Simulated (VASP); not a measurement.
The cell holds one CeO$_{2}$ (fluorite) (111) slab, with vacuum along c, ions free to move until forces fall under 0.03 eV/Å, no reconstruction beyond this cell, dipole correction on. Ionisation potential and electron affinity count from the cell's own band edges, surface states included.

Data:

```yaml
crystal:
  lattice:
    - [3.86360, 0.00000, 0.00000]
    - [-1.93180, 3.34598, 0.00000]
    - [0.00000, 0.00000, 30.92268]
  atoms:
    - { symbol: O, position: [0.00000, 0.00000, 0.27137] }
    - { symbol: O, position: [0.66667, 0.33333, 0.37161] }
    - { symbol: O, position: [0.33333, 0.66667, 0.32193] }
    - { symbol: O, position: [0.33333, 0.66667, 0.47443] }
    - { symbol: O, position: [0.00000, 0.00000, 0.42325] }
    - { symbol: O, position: [0.00000, 0.00000, 0.57675] }
    - { symbol: O, position: [0.66667, 0.33333, 0.52557] }
    - { symbol: O, position: [0.66667, 0.33333, 0.67807] }
    - { symbol: O, position: [0.33333, 0.66667, 0.62839] }
    - { symbol: O, position: [0.00000, 0.00000, 0.72863] }
    - { symbol: Ce, position: [0.66667, 0.33333, 0.29621] }
    - { symbol: Ce, position: [0.33333, 0.66667, 0.39766] }
    - { symbol: Ce, position: [0.00000, 0.00000, 0.50000] }
    - { symbol: Ce, position: [0.66667, 0.33333, 0.60234] }
    - { symbol: Ce, position: [0.33333, 0.66667, 0.70379] }
```

These are PBE GGA, VASP's PBE PAW potentials (set 64) (plane waves; VASP 6.6.1) values and carry that method's errors. Numerical set-up: 450 eV cut-off, 6×6×1 Γ-centred mesh, Gaussian smearing of 0.050 eV, potentials O Ce.

Slab and bulk use different k-meshes, so the surface energy is good to a few per cent at best.

### Question
Predict its surface energy, ionisation potential, electron affinity.

### Answer

The surface energy is -4.28 J/m² and the ionisation potential comes out as 6.34 eV. The electron affinity comes out as 4.51 eV.

The cell is a thin slab with vacuum, built from CeO2 (fluorite): (111) face. The run is not spin-polarised, so no magnetic state was tried.
